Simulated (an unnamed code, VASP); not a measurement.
**One calculation of HfHSeS, two programs**

INCAR

```
PREC = Accurate
ENCUT = 520
EDIFF = 1E-6
ISMEAR = 0
SIGMA = 0.05
LREAL = False
LASPH = True
NELM = 150
ALGO = Normal
ISIF = 2
LWAVE = False
LCHARG = False
ISPIN = 2
MAGMOM = 0 0 0 1
LORBIT = 11
LMAXMIX = 4
LDIPOL = True
IDIPOL = 3
DIPOL = 0.5 0.5 0.323
GGA = PE
IVDW = 12
NBANDS = 24
```

The input KPOINTS:

```
regular mesh
0
Gamma
  9 9 1
```

The input POSCAR:

```
HfHSeS
1.0
    3.6754652049      0.0000000000      0.0000000000
   -1.8377326025      3.1830462382      0.0000000000
    0.0000000000      0.0000000000     20.0358552309
Hf S Se H
1 1 1 1
Direct
    0.0000000000      0.0000000000      0.2812299156
    0.3333333333      0.6666666667      0.3511632096
    0.6666666667      0.3333333333      0.1996420893
    0.3333333333      0.8333333333      0.4609663588
```

Input for the unnamed code:

```yaml
crystal:
  lattice:
    - [3.6754652049, 0.0, 0.0]
    - [-1.8377326025, 3.1830462382, 0.0]
    - [0.0, 0.0, 20.0358552309]
  atoms:
    - { symbol: Hf, position: [0.0, 0.0, 0.2812299156] }
    - { symbol: S, position: [0.3333333333, 0.6666666667, 0.3511632096] }
    - { symbol: Se, position: [0.6666666667, 0.3333333333, 0.1996420893] }
    - { symbol: H, position: [0.3333333333, 0.8333333333, 0.4609663588], spin: 1.0 }
basis:
  ecutwfc: 420
kpoints:
  mp_grid: { grid: [9, 9, 1] }
hamiltonian:
  xc: pbe
  dispersion: d3bj
scf:
  occupations: { method: gaussian, width: 0.05 }
output:
  forces: true
  eigenvalues: true
  populations: true
magnetization:
  spin_polarized: true
efield:
  axis: 3
  dipole_correction: true
  ramp_width: 0.04
```

Alike in both runs: task single point; functional PBE; dispersion D3(BJ); k mesh 9 × 9 × 1; occupations gaussian, width 0.05 eV; collinear spin.

```csv
,VASP,unnamed code
version,VASP 6.6.1,unnamed code
potentials or method,"VASP PAW PBE potentials, release 64 (Hf_pv, S, Se, H)","scalar-relativistic, plane waves, PAW"
plane-wave cutoff (eV),520,420
valence electrons in the cell,23,49
```

|  | VASP | unnamed code | unnamed code less VASP |
| --- | --- | --- | --- |
| gap on the k mesh at the Fermi level (eV) | 0.62 | 0.60 | -0.012 |
| least direct gap on the mesh (eV) | 1.17 | 1.17 | -0.003 |
| rms of the force components (eV/Å) | 0.085 | 0.096 | +0.0103 |
| net moment per atom (μB) | 0.25 | 0.25 | 0.000 |
| size of the moment on the site where the two differ most (μB) | 0.34 | 0.64 | +0.304 |

Site moments also hang on the region over which each program counts them. Atom by atom the forces differ by 0.023 eV/Å (rms over components). The two sets of potentials don't hold the same shells in valence.

Caveats: spin-orbit coupling is left out, which moves the levels of the heavy elements.

How long it took:

|  | unnamed code | VASP |
| --- | --- | --- |
| wall time | 72 s | not given |
| run on | 1 thread | 1 core |
| processor | Intel Xeon Platinum 8259CL (Skylake/Cascade Lake) | Intel Xeon Platinum 8259CL (Skylake/Cascade Lake) |
| launch command | `dft run input.yaml --threads 1 --pin off --max-ram 3072MiB --backend cpu --events-out ev --progress --plain --runs-dir out` | `mpirun -np 1 vasp_std > vasp.out` |

Each run was timed once on a host shared with other jobs, which can slow it. A time includes anything else that the run computed. The unnamed code was a development build.
